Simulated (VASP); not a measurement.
Output of a VASP run:

File OSZICAR:
```
       N       E                     dE             d eps       ncg     rms          rms(c)
DAV:   1     0.161597048751E+03    0.16160E+03   -0.10927E+04  2704   0.176E+03
DAV:   2    -0.164317126339E+02   -0.17803E+03   -0.17210E+03  2879   0.452E+02
DAV:   3    -0.244285332647E+02   -0.79968E+01   -0.78463E+01  2880   0.101E+02
DAV:   4    -0.245435424972E+02   -0.11501E+00   -0.11491E+00  3089   0.116E+01
DAV:   5    -0.245447806657E+02   -0.12382E-02   -0.12379E-02  3033   0.113E+00    0.334E+01
DAV:   6    -0.202053300474E+02    0.43395E+01   -0.30751E+01  3438   0.746E+01    0.930E+00
DAV:   7    -0.193694423253E+02    0.83589E+00   -0.71458E+00  3103   0.358E+01    0.110E+01
DAV:   8    -0.192712214694E+02    0.98221E-01   -0.78869E-01  2860   0.139E+01    0.153E+00
DAV:   9    -0.192419510794E+02    0.29270E-01   -0.83143E-02  3104   0.457E+00    0.292E-01
DAV:  10    -0.192417594051E+02    0.19167E-03   -0.51368E-03  2854   0.886E-01    0.301E-01
DAV:  11    -0.192415847434E+02    0.17466E-03   -0.89927E-04  2749   0.416E-01    0.832E-02
DAV:  12    -0.192415917850E+02   -0.70416E-05   -0.18543E-04  2759   0.158E-01    0.782E-02
DAV:  13    -0.192415796396E+02    0.12145E-04   -0.46431E-05  2764   0.746E-02    0.506E-03
DAV:  14    -0.192415797276E+02   -0.88075E-07   -0.46460E-07  2919   0.845E-03
   1 F= -.17179114E+02 E0= -.17179214E+02  d E =-.171791E+02
```

OUTCAR:
```
------------------------ aborting loop because EDIFF is reached ----------------------------------------
  FORCE on cell =-STRESS in cart. coord.  units (eV):
  Direction    XX          YY          ZZ          XY          YZ          ZX
  --------------------------------------------------------------------------------------
  Total        2.0586545      2.0586545      2.0586545     -0.0000000     -0.0000000      0.0000000
  in kB      199.6304051    199.6304051    199.6304051     -0.0000000     -0.0000000      0.0000000
  external PRESSURE =      -0.3695949 kB  Pullay stress =     200.0000000 kB
  volume of cell :       16.52
      direct lattice vectors                 reciprocal lattice vectors
     0.000000000  2.021525009  2.021525009    -0.247338023  0.247338023  0.247338023
     2.021525009  0.000000000  2.021525009     0.247338023 -0.247338023  0.247338023
     2.021525009  2.021525009  0.000000000     0.247338023  0.247338023 -0.247338023
  FREE ENERGIE OF THE ION-ELECTRON SYSTEM (eV)
  ---------------------------------------------------
  free  energy   TOTEN  =       -19.2415797276 eV

  energy  without entropy=      -19.2418787019  energy(sigma->0) =      -19.24167939
  enthalpy is  TOTEN    =       -17.1791138854 eV   P V=        2.0624658422

 reached required accuracy - stopping structural energy minimisation
```
(Selected blocks of OUTCAR.)

POSCAR:
```
VN
1
   -0.0000000000     2.0215250093     2.0215250093
    2.0215250093     0.0000000000     2.0215250093
    2.0215250093     2.0215250093     0.0000000000
V N
1 1
Direct
  1.0000000000   0.0000000000   1.0000000000
  0.5000000000   0.5000000000   0.5000000000
```

Q: Write an INCAR and KPOINTS that could have produced this output.

A: One answer among several that fit: the input of the run itself, PBE GGA, plane waves, VASP's PBE PAW potentials (set 64).

KPOINTS:
```
Automatic mesh
0
Gamma
14 14 14
0 0 0
```

**INCAR**
```
SYSTEM=VN
PREC=Accurate; ENCUT=600; LREAL=F
LASPH=T
EDIFF=1E-7; NELM=100; ALGO=Normal
LMAXMIX=4
ISMEAR=1; SIGMA=0.1
GGA=PE
IBRION=2; NSW=40; ISIF=3
EDIFFG=-0.01; PSTRESS=200
LWAVE=F; LCHARG=F
```

POTCAR, in this order: V_sv N (PBE.64 set). Program: vasp_std.

The compound is VN in the rock salt structure, which distorts at low temperature. It was relaxed first under an external pressure of 20 GPa. The run is not spin-polarised, so no magnetic state was tried. VASP warned that the highest band is occupied, so more bands are needed.
